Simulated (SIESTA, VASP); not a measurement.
An input for SIESTA (GGA PBEsol, numerical atomic orbitals DZP, PseudoDojo PBEsol standard norm-conserving potentials (rewritten from UPF to PSML)):

```
# files in the folder: Pb.psml I.psml (PseudoDojo PBEsol standard)
SystemName  PbI2
SystemLabel PbI2

NumberOfAtoms                6
NumberOfSpecies              2
%block ChemicalSpeciesLabel
  1 82 Pb
  2 53 I
%endblock ChemicalSpeciesLabel
LatticeConstant              1.0 Ang
%block LatticeVectors
     2.294183000    1.324547000   14.564604000
    -2.294183000    1.324547000   14.564604000
     0.000000000   -2.649094000   14.564604000
%endblock LatticeVectors
AtomicCoordinatesFormat      Ang
%block AtomicCoordinatesAndAtomicSpecies
     0.000000000    0.000000000    0.000000000  1
     0.000000000    0.000000000   21.846906000  1
    -0.000000000    0.000000000   38.254675201  2
     0.000000000    0.000000000    5.439136799  2
     0.000000000    0.000000000   30.972664493  2
    -0.000000000    0.000000000   12.721147507  2
%endblock AtomicCoordinatesAndAtomicSpecies

XC.functional                GGA
XC.authors                   PBEsol
PAO.BasisSize                DZP
PAO.EnergyShift              0.01 Ry
MeshCutoff                   350 Ry
%block kgrid.MonkhorstPack
    3   0   0  0.0
    0   3   0  0.0
    0   0   3  0.0
%endblock kgrid.MonkhorstPack
OccupationFunction           FD
ElectronicTemperature        580.23 K

MaxSCFIterations             150
SCF.Mixer.Method             Pulay
SCF.Mixer.Weight             0.2
SCF.Mixer.History            6
SCF.DM.Tolerance             1.0E-04
Diag.ParallelOverK           true
WriteForces                  true
```

### Question
Write the VASP files for the same calculation.

### Answer
One set of files that does it:

INCAR:
```
SYSTEM = PbI2
PREC = Accurate
ENCUT = 300
EDIFF = 1E-6
NELM = 100
ALGO = Normal
LREAL = .FALSE.
LASPH = .TRUE.
ISMEAR = -1
SIGMA = 0.05
GGA = PS
LMAXMIX = 4
LWAVE = .FALSE.
LCHARG = .FALSE.
ISIF = 2
```

**KPOINTS**
```
kpoints
0
Gamma
  3 3 3
0 0 0
```

File POSCAR:
```
PbI2
1
    2.2941830000     1.3245470000    14.5646040000
   -2.2941830000     1.3245470000    14.5646040000
    0.0000000000    -2.6490940000    14.5646040000
Pb I
2 4
Direct
  0.0000000000   0.0000000000   0.0000000000
  0.5000000000   0.5000000000   0.5000000000
  0.8755170000   0.8755170000   0.8755170000
  0.1244830000   0.1244830000   0.1244830000
  0.7088570000   0.7088570000   0.7088570000
  0.2911430000   0.2911430000   0.2911430000
```

POTCAR, in this order: Pb_d I (PBE.64 set). Program: vasp_std.

Both are inputs of real runs that ended normally. What can't carry over is the choice of potentials or basis and its cut-off, and each code's defaults.

The structure comes from a computed database's PbI2 entry; how it stands against other phases isn't given here. The cell was not relaxed at this level, and it may have been scaled.
